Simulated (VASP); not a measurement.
# NaAg2 (P-3m1) in VASP: a series of runs

The runs below take NaAg2 through relaxation of cell and atoms, single point, with PBE.

Everything below comes from runs of VASP 6.6.1. Logs are shortened: lines on timing, memory, paths and dates and some standing lists are left out, and cuts for length are marked.

## Step 1: The cell of the first run

It takes space group P-3m1 (No. 164, trigonal). The conventional cell has a = 3.182 Å, b = 3.182 Å, c = 16.555 Å, α = 90.00°, β = 90.00°, γ = 120.00°. Na (site symmetry 3m) has 9 Na at 3.18 to 3.58 Å and 3 Ag at 3.38 Å within 4.2 Å. Within 4.2 Å of Ag (site symmetry 3m) lie 12 Ag at 3.18 to 3.19 Å. Within 4.2 Å of Ag (site symmetry 3m) lie 9 Ag at 3.18 to 3.19 Å and 3 Na at 3.38 Å.

The cell was generated, and may not be a known phase.

## Step 2: Relaxation of cell and atoms, PBE

INCAR

```
SYSTEM = NaAg2
ALGO = Normal
EDIFF = 1E-7
EDIFFG = -0.04
ENCUT = 500
GGA = PE
GGA_COMPAT = .FALSE.
IBRION = 2
ISIF = 3
ISMEAR = 0
LASPH = .TRUE.
LCHARG = .FALSE.
LREAL = .FALSE.
LWAVE = .FALSE.
NELM = 120
NELMIN = 4
NSW = 90
PREC = Accurate
SIGMA = 0.1
```

KPOINTS

```
k-points
0
G
  6 6 1
  0 0 0
```

POSCAR

```
NaAg2
1.0
    3.1820929500      0.0000000000      0.0000000000
   -1.5910464800      2.7557733300      0.0000000000
    0.0000000000      0.0000000000     16.5548657200
Na Ag
2 4
Direct
    0.6666666700      0.3333333300      0.4072829100
    0.3333333300      0.6666666700      0.5927170900
    0.3333333300      0.6666666700      0.9214016600
    0.6666666700      0.3333333300      0.0785983400
    0.3333333300      0.6666666700      0.2357950100
    0.6666666700      0.3333333300      0.7642049900
```

Potentials or basis: VASP PAW PBE potentials, release 64 (Na_pv, Ag).

On the command line:

```sh
$ cat potpaw_PBE.64/Na_pv/POTCAR potpaw_PBE.64/Ag/POTCAR > POTCAR
$ mpirun -np 1 vasp_std > vasp.out
```

OUTCAR:

```text
SYSTEM = NaAg2
   EDIFF = 1E-7
   EDIFFG = -0.04
   ENCUT = 500
   GGA = PE
   IBRION = 2
   ISIF = 3
   ISMEAR = 0
   LASPH = .TRUE.
   LREAL = .FALSE.
   NELM = 120
   NELMIN = 4
   NSW = 90
   PREC = Accurate

 ion  position               nearest neighbor table
   1  0.667  0.333  0.407-
   2  0.333  0.667  0.593-
   3  0.333  0.667  0.921-   6 3.19   6 3.19   6 3.19   4 3.19   4 3.19   4 3.19
   4  0.667  0.333  0.079-   5 3.19   5 3.19   5 3.19   3 3.19   3 3.19   3 3.19
   5  0.333  0.667  0.236-   4 3.19   4 3.19   4 3.19
   6  0.667  0.333  0.764-   3 3.19   3 3.19   3 3.19

  LATTYP: Found a hexagonal cell.
 ALAT       =     3.1820929500
 C/A-ratio  =     5.2025085314

  Lattice vectors:

 A1 = (   3.1820929500,   0.0000000000,   0.0000000000)
 A2 = (  -1.5910464800,   2.7557733300,   0.0000000000)
 A3 = (   0.0000000000,   0.0000000000,  16.5548657200)

Analysis of symmetry for initial positions (statically):
=====================================================================
 Subroutine PRICEL returns:
 Original cell was already a primitive cell.

 Routine SETGRP: Setting up the symmetry group for a
 hexagonal supercell.

 Subroutine GETGRP returns: Found 12 space group operations
 (whereof 12 operations were pure point group operations)
 out of a pool of 24 trial point group operations.

The static configuration has the point symmetry D_3d.

Analysis of symmetry for dynamics (positions and initial velocities):
=====================================================================
 Subroutine PRICEL returns:
 Original cell was already a primitive cell.

 Routine SETGRP: Setting up the symmetry group for a
 hexagonal supercell.

 Subroutine GETGRP returns: Found 12 space group operations
 (whereof 12 operations were pure point group operations)
 out of a pool of 24 trial point group operations.

The dynamic configuration has the point symmetry D_3d.

 Subroutine INISYM returns: Found 12 space group operations
 (whereof 12 operations are pure point group operations),
 and found     1 'primitive' translations

----------------------------------------------------------------------------------------

                                     Primitive cell

  volume of cell :     145.1717

  direct lattice vectors                    reciprocal lattice vectors
     3.182092950  0.000000000  0.000000000     0.314258576  0.181437274  0.000000000
    -1.591046480  2.755773330  0.000000000     0.000000000  0.362874547  0.000000000
     0.000000000  0.000000000 16.554865720     0.000000000  0.000000000  0.060405202

  length of vectors
     3.182092950  3.182092951 16.554865720     0.362874548  0.362874547  0.060405202

  position of ions in fractional coordinates (direct lattice)
     0.666666670  0.333333330  0.407282910
     0.333333330  0.666666670  0.592717090
     0.333333330  0.666666670  0.921401660
     0.666666670  0.333333330  0.078598340
     0.333333330  0.666666670  0.235795010
     0.666666670  0.333333330  0.764204990

  ion indices of the primitive-cell ions
   primitive index   ion index
                 1           1
                 2           2
                 3           3
                 4           4
                 5           5
                 6           6

----------------------------------------------------------------------------------------

 KPOINTS: k-points

Automatic generation of k-mesh.
 Grid dimensions read from file:
 generate k-points for:    6    6    1

 Generating k-lattice:

  Cartesian coordinates                     Fractional coordinates (reciprocal lattice)
     0.052376429  0.030239546  0.000000000     0.166666667  0.000000000  0.000000000
     0.000000000  0.060479091  0.000000000     0.000000000  0.166666667  0.000000000
     0.000000000  0.000000000  0.060405202     0.000000000  0.000000000  1.000000000

  Length of vectors
     0.060479091  0.060479091  0.060405202

  Shift w.r.t. Gamma in fractional coordinates (k-lattice)
     0.000000000  0.000000000  0.000000000

 Subroutine IBZKPT returns following result:
 ===========================================

 Found      7 irreducible k-points:

 Following reciprocal coordinates:
            Coordinates               Weight
  0.000000  0.000000  0.000000      1.000000
  0.166667 -0.000000  0.000000      6.000000
  0.333333 -0.000000  0.000000      6.000000
  0.500000  0.000000  0.000000      3.000000
  0.166667  0.166667  0.000000      6.000000
  0.333333  0.166667  0.000000     12.000000
  0.333333  0.333333  0.000000      2.000000
   k-points           NKPTS =      7   k-points in BZ     NKDIM =      7   number of bands    NBANDS=     34
   number of dos      NEDOS =    301   number of ions     NIONS =      6
   total plane-waves  NPLWV =  72576
   dimension x,y,z NGX =    24 NGY =   24 NGZ =  126
   dimension x,y,z NGXF=    48 NGYF=   48 NGZF=  252
   ions per type =               2   4
   NGX,Y,Z   is equivalent  to a cutoff of  12.54, 12.54, 12.65 a.u.
   NGXF,Y,Z  is equivalent  to a cutoff of  25.08, 25.08, 25.31 a.u.
 SYSTEM =  NaAg2
   PREC   = accura    normal or accurate (medium, high low for compatibility)
   ISTART =      0    job   : 0-new  1-cont  2-samecut
   ICHARG =      2    charge: 1-file 2-atom 10-const
   ISPIN  =      1    spin polarized calculation?
   LNONCOLLINEAR =      F non collinear calculations
   LSORBIT =      F    spin-orbit coupling
   LASPH  =      T    aspherical Exc in radial PAW
   ENCUT  =  500.0 eV  36.75 Ry    6.06 a.u.   5.80  5.80 30.18*2*pi/ulx,y,z
   NELM   =    120;   NELMIN=  4; NELMDL= -5     # of ELM steps
   EDIFF  = 0.1E-06   stopping-criterion for ELM
   LREAL  =      F    real-space projection
   EDIFFG = -.4E-01   stopping-criterion for IOM
   NSW    =     90    number of steps for IOM
   IBRION =      2    ionic relax: 0-MD 1-quasi-New 2-CG
   NFREE  =      1    steps in history (QN), initial steepest desc. (CG)
   ISIF   =      3    stress and relaxation
   ISYM   =      2    0-nonsym 1-usesym 2-fastsym
   POTIM  = 0.5000    time-step for ionic-motion
   TEBEG  =    0.0;   TEEND  =   0.0 temperature during run
   PSTRESS=    0.0 pullay stress
   NELECT =      58.0000    total number of electrons
   NUPDOWN=      -1.0000    fix difference up-down
   EMIN   =  10.00;   EMAX   =-10.00  energy-range for DOS
   EFERMI =   0.00;   METHOD = LEGACY
   ISMEAR =     0;   SIGMA  =   0.10  broadening in eV -4-tet -1-fermi 0-gaus
   EFERMI_NEDOS =   21; number of points for ismear=-14 and -15
   IALGO  =     38    algorithm
   IMIX   =      4    mixing-type and parameters
     AMIX     =   0.40;   BMIX     =  1.00
     AMIX_MAG =   1.60;   BMIX_MAG =  1.00
  volume/ion in A,a.u.               =      24.20       163.28
  Fermi-wavevector in a.u.,A,eV,Ry     =   1.205749  2.278535 19.780559  1.453830
  Thomas-Fermi vector in A             =   2.341436
   LORBIT       =      0    0 simple, 1 ext, 2 COOP (PROOUT), +10 PAW based schemes
   GGA     = PE    functional components
   LHFCALC =     F    Hartree Fock is set to
   AEXX    =    0.0000 exact exchange contribution
   IVDW    =     0    specifies the selected vdW correction
   LEPSILON=     F    determine dielectric tensor
   LRPA    =     F    only Hartree local field effects (RPA)
 conjugate gradient relaxation of ions
 non-spin polarized calculation
 Gauss-broadening in eV      SIGMA  =   0.10
  energy-cutoff  :      500.00
  volume of cell :      145.17
 maximum number of plane-waves:      3698
 NGX is ok and might be reduce to    24
   NGX = 11   NGY = 11   NGZ = 61

--------------------------------------- Ionic step        1  -------------------------------------------

 number of electron      57.9999994 magnetization

 Free energy of the ion-electron system (eV)
  ---------------------------------------------------
  ext. energy  EPLUGINS =         0.00000000
  ---------------------------------------------------
  free energy    TOTEN  =       -12.28524931 eV

  energy without entropy =      -12.26604520  energy(sigma->0) =      -12.27564726

------------------------ aborting loop because EDIFF is reached ----------------------------------------

  FORCE on cell =-STRESS in cart. coord.  units (eV):
  Direction    XX          YY          ZZ          XY          YZ          ZX
  --------------------------------------------------------------------------------------
  -------------------------------------------------------------------------------------
  Total       -3.9674531     -3.9674531     -5.5696623      0.0000000      0.0000000      0.0000000
  in kB      -43.7865139    -43.7865138    -61.4691816      0.0000001      0.0000000      0.0000000
  external PRESSURE =     -49.6807364 kB  Pullay stress =       0.0000000 kB
[... 101 lines left out ...]
  FREE ENERGIE OF THE ION-ELECTRON SYSTEM (eV)
  ---------------------------------------------------
  free  energy   TOTEN  =       -12.7471723278 eV

  energy  without entropy=      -12.7217462838  energy(sigma->0) =      -12.73445931

 E-fermi :   4.9846     XC(G=0): -10.0770

 val. band max:        4.9661297316   @ k =   0.5000   0.0000   0.0000
 cond. band min:       4.9927666286   @ k =   0.3333  -0.0000   0.0000
 fundamental gap:      0.0266368970
 Fermi energy:         4.9845768931

 k-point     1 :       0.0000    0.0000    0.0000
  band No.  band energies     occupation
      1     -19.8307      2.00000
      2     -19.8066      2.00000
      3     -19.8066      2.00000
      4     -19.8050      2.00000
      5     -19.8050      2.00000
      6     -19.8025      2.00000
[... 248 lines left out ...]
     33       8.2108      0.00000
     34       8.2489      0.00000

[... ionic steps 4 to 9 ...]

--------------------------------------- Ionic step       10  -------------------------------------------

 number of electron      58.0000010 magnetization

------------------------ aborting loop because EDIFF is reached ----------------------------------------

  FORCE on cell =-STRESS in cart. coord.  units (eV):
  Direction    XX          YY          ZZ          XY          YZ          ZX
  --------------------------------------------------------------------------------------
  -------------------------------------------------------------------------------------
  Total        0.2829837      0.2829837      0.4294893     -0.0000000      0.0000000      0.0000000
  in kB        3.5960874      3.5960874      5.4578440     -0.0000000      0.0000000      0.0000000
  external PRESSURE =       4.2166729 kB  Pullay stress =       0.0000000 kB
[... 25 lines left out ...]
  energy  without entropy=      -12.8342199847  energy(sigma->0) =      -12.84559453

--------------------------------------- Ionic step       11  -------------------------------------------

 number of electron      58.0000008 magnetization

 E-fermi :   4.8365     XC(G=0):  -9.9726

 val. band max:        4.8357388661   @ k =   0.1667   0.1667   0.0000
 cond. band min:       4.8655265348   @ k =   0.3333  -0.0000   0.0000
 fundamental gap:      0.0297876687
 Fermi energy:         4.8364674967

 k-point     1 :       0.0000    0.0000    0.0000
  band No.  band energies     occupation
      1     -20.0152      2.00000
      2     -19.9989      2.00000
      3     -19.9989      2.00000
      4     -19.9978      2.00000
      5     -19.9978      2.00000
      6     -19.9936      2.00000
[... 285 lines left out ...]
  energy  without entropy=      -12.8354128868  energy(sigma->0) =      -12.84685565

--------------------------------------- Ionic step       12  -------------------------------------------

 number of electron      58.0000009 magnetization

 Free energy of the ion-electron system (eV)
  ---------------------------------------------------
  ext. energy  EPLUGINS =         0.00000000
  ---------------------------------------------------
  free energy    TOTEN  =       -12.86337634 eV

  energy without entropy =      -12.83969969  energy(sigma->0) =      -12.85153801

 E-fermi :   4.8168     XC(G=0):  -9.9587

 val. band max:        4.8125899959   @ k =   0.1667   0.1667   0.0000
 cond. band min:       4.8443351654   @ k =   0.3333  -0.0000   0.0000
 fundamental gap:      0.0317451695
 Fermi energy:         4.8168129226

 k-point     1 :       0.0000    0.0000    0.0000
  band No.  band energies     occupation
      1     -20.0405      2.00000
      2     -20.0261      2.00000
      3     -20.0261      2.00000
      4     -20.0252      2.00000
      5     -20.0252      2.00000
      6     -20.0209      2.00000
[... 281 lines left out ...]
  FREE ENERGIE OF THE ION-ELECTRON SYSTEM (eV)
  ---------------------------------------------------
  free  energy   TOTEN  =       -12.8633763368 eV

  energy  without entropy=      -12.8396996862  energy(sigma->0) =      -12.85153801

 reached required accuracy - stopping structural energy minimisation
```

It took 7.9 min on 1 thread of Intel Xeon 8481C, shared host; peak memory 0.27 GiB.

Results:

- Free energy: -12.8634 eV
- Relaxed volume: 21.14 Å³/atom
- Relaxed cell: a = 3.109 Å, b = 3.109 Å, c = 15.153 Å, α = 90.00°, β = 90.00°, γ = 120.00°
- Space group after relaxing (to 0.1 Å): P-3m1 (No. 164)
- Energy gained by relaxing: 96.4 meV/atom
- Ionic steps: 12
- Pressure after relaxing: 0.1 GPa
- Largest force after relaxing: 0.032 eV/Å
- Band gap on the k mesh: zero (bands 29 and 30 overlap by 4.75 eV)

Forces on the atoms (eV/Å):
```
Na   0.000  0.000 -0.032
Na   0.000  0.000  0.032
Ag   0.000  0.000  0.024
Ag   0.000  0.000 -0.024
Ag   0.000  0.000  0.004
Ag   0.000  0.000 -0.004
```

The path:
| step | energy change (eV) | largest force (eV/Å) | pressure (GPa) | volume (Å³) |
| --- | --- | --- | --- | --- |
| 1 | 0.0000 | 0.4015 | -4.97 | 145.17 |
| 2 | -0.3956 | 0.3714 | -2.28 | 129.96 |
| 3 | -0.4619 | 0.3401 | 0.04 | 122.79 |
| 4 | -0.4623 | 0.3369 | 0.28 | 122.18 |
| 5 | -0.4780 | 0.2939 | 0.28 | 122.39 |
| 6 | -0.5155 | 0.1843 | 0.28 | 122.99 |
| 7 | -0.5499 | 0.2439 | 0.41 | 124.14 |
| 8 | -0.5666 | 0.1204 | -0.45 | 127.41 |
| 9 | -0.5666 | 0.1142 | -0.49 | 127.58 |
| 10 | -0.5717 | 0.1918 | 0.42 | 126.08 |
| 11 | -0.5730 | 0.1517 | 0.13 | 126.54 |
| 12 | -0.5781 | 0.0319 | 0.12 | 126.83 |

Final structure:
```cif
data_structure
_symmetry_space_group_name_H-M 'P 1'
_symmetry_Int_Tables_number 1
_cell_length_a 3.1088
_cell_length_b 3.1088
_cell_length_c 15.1529
_cell_angle_alpha 90.000
_cell_angle_beta 90.000
_cell_angle_gamma 120.000
_cell_volume 126.83
loop_
_atom_site_label
_atom_site_type_symbol
_atom_site_fract_x
_atom_site_fract_y
_atom_site_fract_z
_atom_site_occupancy
Na1 Na 0.66667 0.33333 0.38947 1
Na2 Na 0.33333 0.66667 0.61053 1
Ag1 Ag 0.33333 0.66667 0.92477 1
Ag2 Ag 0.66667 0.33333 0.07523 1
Ag3 Ag 0.33333 0.66667 0.22406 1
Ag4 Ag 0.66667 0.33333 0.77594 1
```

Caveat: the k points lie up to 0.41 Å⁻¹ apart in the final cell, too coarse for converged energies and pressures of a metal.

## Step 3: Single point, PBE

This run uses another cell than the first one, of 20.77 Å³/atom.

INCAR

```
ALGO = Normal
EDIFF = 1E-6
ENCUT = 500
GGA = PE
GGA_COMPAT = False
ISIF = 2
ISMEAR = 0
LASPH = True
LCHARG = False
LREAL = False
LWAVE = False
NBANDS = 38
NELM = 120
PREC = Accurate
SIGMA = 0.1
```

KPOINTS

```
k-points
0
Gamma
  12 12 4
```

POSCAR

```
NaAg2
1.0
    3.0685499398      0.0000000000      0.0000000000
   -1.5342749699      2.6574422007      0.0000000000
    0.0000000000      0.0000000000     15.2799009097
Na Ag
2 4
Direct
    0.6666666667      0.3333333333      0.3929996634
    0.3333333333      0.6666666667      0.6070003366
    0.3333333333      0.6666666667      0.9247464138
    0.6666666667      0.3333333333      0.0752535862
    0.3333333333      0.6666666667      0.2265750959
    0.6666666667      0.3333333333      0.7734249041
```

Potentials or basis: VASP PAW PBE potentials, release 64 (Na_pv, Ag).

On the command line:

```sh
$ cat potpaw_PBE.64/Na_pv/POTCAR potpaw_PBE.64/Ag/POTCAR > POTCAR
$ mpirun -np 1 vasp_std > vasp.out
```

Run time: 4.8 min. Hardware: 1 thread of Intel Xeon 8481C, shared host; peak memory 0.39 GiB.

Results (log left out):

```yaml
Free_energy: -13.0501 eV
Pressure: 0.0 GPa
Band_gap_on_the_k_mesh: zero (bands 29 and 30 overlap by 5.75 eV)
```

Forces in eV/Å, atoms in the order of the input:
```
Na   0.000  0.000  0.002
Na   0.000  0.000 -0.002
Ag   0.000  0.000  0.000
Ag   0.000  0.000  0.000
Ag   0.000  0.000 -0.003
Ag   0.000  0.000  0.003
```

Levels at points of the mesh, in eV from the Fermi level:
| k point | band 27 | band 28 | band 29 | band 30 | band 31 | band 32 | band 33 | band 34 |
| --- | --- | --- | --- | --- | --- | --- | --- | --- |
| (0.00, 0.00, 0.00) | -3.29 | -3.08 | -3.08 | -2.48 | -2.45 | 0.18 | 1.80 | 5.90 |
| (0.50, 0.00, 0.00) | -0.04 | 0.35 | 0.79 | 0.95 | 1.44 | 1.46 | 2.86 | 3.26 |
| (0.00, 0.00, 0.50) | -3.29 | -3.29 | -3.08 | -3.08 | -1.04 | -0.97 | 2.59 | 4.60 |
| (0.50, 0.00, 0.50) | -0.03 | 0.30 | 0.84 | 0.95 | 1.46 | 1.48 | 2.74 | 3.11 |

The gap in the log of VASP goes by the Fermi energy; the results here count the filled bands.